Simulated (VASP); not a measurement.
VASP runs on Ag$_{4}$SrSb$_{2}$ (space group R-3m) share one base input (PBEsol GGA, plane waves, VASP's PBE PAW potentials (set 64)) and change the settings named in each case.

File KPOINTS:
```
K-points
0
Gamma
  4 4 4
```

### POSCAR
```
Sr(Ag2Sb)2
8.8737320
  0.2677109248   0.1545629280   0.9510211713
 -0.2677109248   0.1545629280   0.9510211713
  0.0000000000  -0.3091259686   0.9510211713
Sr Ag Sb
1 4 2
Direct
  0.0000000000   0.0000000000   0.0000000000
  0.8571170000   0.8571170000   0.8571170000
  0.1428830000   0.1428830000   0.1428830000
  0.5641830000   0.5641830000   0.5641830000
  0.4358170000   0.4358170000   0.4358170000
  0.7452970000   0.7452970000   0.7452970000
  0.2547030000   0.2547030000   0.2547030000
```

### INCAR
```
SYSTEM=Sr(Ag2Sb)2
PREC=Accurate; ENCUT=300; LREAL=.FALSE.
LASPH=.TRUE.
EDIFF=1E-6; NELM=100; ALGO=Normal
LMAXMIX=4
ISMEAR=0; SIGMA=0.1
GGA=PS
ISIF=2
LWAVE=.FALSE.; LCHARG=.FALSE.
```

POTCAR, in this order: Sr_sv Ag Sb (PBE.64 set). Program: vasp_std.

```csv
change,E(σ→0) (eV/atom),pressure (GPa),largest force (eV/Å),−TS (eV)
base run,-3.7503,-3.07,0.073,-0.0073
"GGA removed, POTCAR Sr_sv Ag Sb (LDA.64 set)",-4.0821,-5.49,0.114,-0.0074
"GGA_COMPAT = .FALSE., LNONCOLLINEAR = .TRUE., LSORBIT = .TRUE., MAGMOM = 0.0 0.0 0.0 0.0 0.0 0.0 0.0 0.0 0.0 0.0 0.0 0.0 0.0 0.0 0.0 0.0 0.0 0.0 0.0 0.0 0.0, program vasp_ncl",-3.7951,-3.09,0.079,-0.0082
KPOINTS 1×1×1 Γ-centred mesh,-1.7010,16.63,3.921,-0.1370
```
 Energies of different potentials or functionals have different zeros. At this cut-off the stress carries a Pulay error, which pulls relaxed volumes low.

The structure comes from a computed database's Ag4SrSb2 entry (R-3m); how it stands against other phases isn't given here. The cell was not relaxed at this level, forces remain on its atoms, and it may have been scaled.
